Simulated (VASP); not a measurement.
A cell of MgB₂ (AlB2 type) near equilibrium:

```xyz
3
Lattice="1.5411 -2.6692 0.0000 1.5411 2.6692 0.0000 0.0000 0.0000 3.5031" Properties=species:S:1:pos:R:3 pbc="T T T"
Mg     0.0000     0.0000     0.0000
B      1.5411     0.8897     1.7516
B      1.5411    -0.8897     1.7516
```

The numbers are results of PBE GGA, VASP's PBE PAW potentials (set 64) (plane waves; VASP 6.6.1), not measurements.

```json
[
 {"run": "as it is", "ΔE (meV/atom)": "0.0", "σxx": "-0.27", "σyy": "-0.27", "σzz": "-0.05", "largest shear component, with its sign (GPa)": "0.00", "largest force (eV/Å)": "0.000"},
 {"run": "after one change", "ΔE (meV/atom)": "0.3", "σxx": "-0.09", "σyy": "1.86", "σzz": "0.25", "largest shear component, with its sign (GPa)": "0.00", "largest force (eV/Å)": "0.014"}
]
```
Stress is in GPa, positive when the cell is compressed.

Q: Which change was made?
(A) uniaxial strain of -1.0 % along z
(B) uniaxial strain of -0.5 % along y
(C) isotropic strain of +4.0 %
(D) atom 3 (B) moved by 0.050 Å along y

A: B, uniaxial strain of -0.5 % along y

The compound is MgB2 in the AlB2 type structure.
